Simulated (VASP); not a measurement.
Method: PBEsol GGA, VASP's PBE PAW potentials (set 64) (plane waves; VASP).

A VASP calculation is set up with these files.

POSCAR:
```
K atom
1
   12.0000000000     0.0000000000     0.0000000000
    0.0000000000    12.5000000000     0.0000000000
    0.0000000000     0.0000000000    13.0000000000
K
1
Direct
  0.0000000000   0.0000000000   0.0000000000
```

### INCAR
```
! general
SYSTEM  = K atom
PREC    = Normal
ENCUT   = 520
LREAL   = F
LASPH   = T
ISYM    = 0

! electronic loop
EDIFF   = 1E-6
NELM    = 200
ALGO    = All

! smearing
ISMEAR  = 0
SIGMA   = 0.01

! functional
GGA     = PS

! spin
ISPIN   = 2
MAGMOM  = 1
NUPDOWN = 1

! output
LWAVE   = F
LCHARG  = F
LORBIT  = 10
```

### KPOINTS
```
Automatic mesh
0
Gamma
1 1 1
0 0 0
```

POTCAR, in this order: K_sv (PBE.64 set). Program: vasp_gam. Read from the step before: WAVECAR.

The run wrote:

File OUTCAR:
```
 ion  position               nearest neighbor table
   1  0.000  0.000  0.000-
 Subroutine IBZKPT returns following result:
 Found      1 irreducible k-points:

 Following reciprocal coordinates:
            Coordinates               Weight
  0.000000  0.000000  0.000000      1.000000
   k-points           NKPTS =      1   k-points in BZ     NKDIM =      1   number of bands    NBANDS=      9
   number of dos      NEDOS =    301   number of ions     NIONS =      1
   total plane-waves  NPLWV = 392000
   dimension x,y,z NGX =    70 NGY =   70 NGZ =   80
   dimension x,y,z NGXF=   140 NGYF=  140 NGZF=  160
   ions per type =               1
   PREC   = normal    normal or accurate (medium, high low for compatibility)
   ISTART =      1    job   : 0-new  1-cont  2-samecut
   ICHARG =      0    charge: 1-file 2-atom 10-const
   ISPIN  =      2    spin polarized calculation?
   LNONCOLLINEAR =      F non collinear calculations
   LSORBIT =      F    spin-orbit coupling
   INIWAV =      1    electr: 0-lowe 1-rand  2-diag
   ENCUT  =  520.0 eV  38.22 Ry    6.18 a.u.  22.31 23.24 24.17*2*pi/ulx,y,z
   NELM   =    200;   NELMIN=  2; NELMDL=  0     # of ELM steps
   EDIFF  = 0.1E-05   stopping-criterion for ELM
   LREAL  =      F    real-space projection
   NLSPLINE    = F    spline interpolate recip. space projectors
   LMAXMIX     =    2 max onsite mixed and CHGCAR
   VOSKOWN=      0    Vosko Wilk Nusair interpolation
   EDIFFG = 0.1E-04   stopping-criterion for IOM
   NSW    =      0    number of steps for IOM
   NBLOCK =      1;   KBLOCK =      1    inner block; outer block
   IBRION =     -1    ionic relax: 0-MD 1-quasi-New 2-CG
   NFREE  =      0    steps in history (QN), initial steepest desc. (CG)
   ISIF   =      2    stress and relaxation
   ISYM   =      0    0-nonsym 1-usesym 2-fastsym
   TEIN   =    0.0    initial temperature
   TEBEG  =    0.0;   TEEND  =   0.0 temperature during run
   SMASS  =  -3.00    Nose mass-parameter (am)
   PSTRESS=    0.0 pullay stress
   NELECT =       9.0000    total number of electrons
...
```

### OSZICAR
```
       N       E                     dE             d eps       ncg     rms           ort
SDA:   1    -0.210172235917E+00   -0.21017E+00    0.00000E+00     9   0.559E-02   0.000E+00
CGA:   2    -0.211476171928E+00   -0.13039E-02   -0.13022E-02     9   0.284E-02   0.535E-04
CGA:   3    -0.212066228755E+00   -0.59006E-03   -0.59007E-03     9   0.656E-03  -0.677E-05
CGA:   4    -0.212170615179E+00   -0.10439E-03   -0.10416E-03     9   0.145E-03  -0.577E-05
CGA:   5    -0.212206365439E+00   -0.35750E-04   -0.35778E-04     9   0.581E-04  -0.809E-06
CGA:   6    -0.212220482957E+00   -0.14118E-04   -0.14076E-04     9   0.229E-04   0.872E-06
CGA:   7    -0.212226734693E+00   -0.62517E-05   -0.61959E-05     9   0.755E-05   0.906E-06
CGA:   8    -0.212228789475E+00   -0.20548E-05   -0.20322E-05     9   0.205E-05   0.485E-06
CGA:   9    -0.212229403450E+00   -0.61397E-06   -0.60364E-06     9   0.661E-06   0.175E-06
   1 F= -.21222940E+00 E0= -.21222940E+00  d E =-.673978E-30  mag=     1.0000
```

File OUTCAR:
```
------------------------ aborting loop because EDIFF is reached ----------------------------------------
  FORCE on cell =-STRESS in cart. coord.  units (eV):
  Direction    XX          YY          ZZ          XY          YZ          ZX
  --------------------------------------------------------------------------------------
  Total       -0.0538561     -0.0387369     -0.0283373     -0.0000000      0.0000000     -0.0000000
  in kB       -0.0442497     -0.0318273     -0.0232827     -0.0000000      0.0000000     -0.0000000
  external PRESSURE =      -0.0331199 kB  Pullay stress =       0.0000000 kB
  volume of cell :     1950.00
      direct lattice vectors                 reciprocal lattice vectors
    12.000000000  0.000000000  0.000000000     0.083333333  0.000000000  0.000000000
     0.000000000 12.500000000  0.000000000     0.000000000  0.080000000  0.000000000
     0.000000000  0.000000000 13.000000000     0.000000000  0.000000000  0.076923077
 POSITION                                       TOTAL-FORCE (eV/Angst)
 -----------------------------------------------------------------------------------
      0.00000      0.00000      0.00000         0.000000      0.000000     -0.000000
 -----------------------------------------------------------------------------------
    total drift:                                0.000000      0.000000     -0.000000
  FREE ENERGIE OF THE ION-ELECTRON SYSTEM (eV)
  ---------------------------------------------------
  free  energy   TOTEN  =        -0.2122294034 eV

  energy  without entropy=       -0.2122294034  energy(sigma->0) =       -0.21222940

 total charge

# of ion       s       p       d       tot
------------------------------------------
    1        1.988   5.531   0.000   7.519

 magnetization (x)

# of ion       s       p       d       tot
------------------------------------------
    1        0.045  -0.010   0.000   0.035
```
(Selected blocks of OUTCAR.)

The atom is in its ground configuration, with one unpaired 4s electron.

The cell is a free atom in a box.
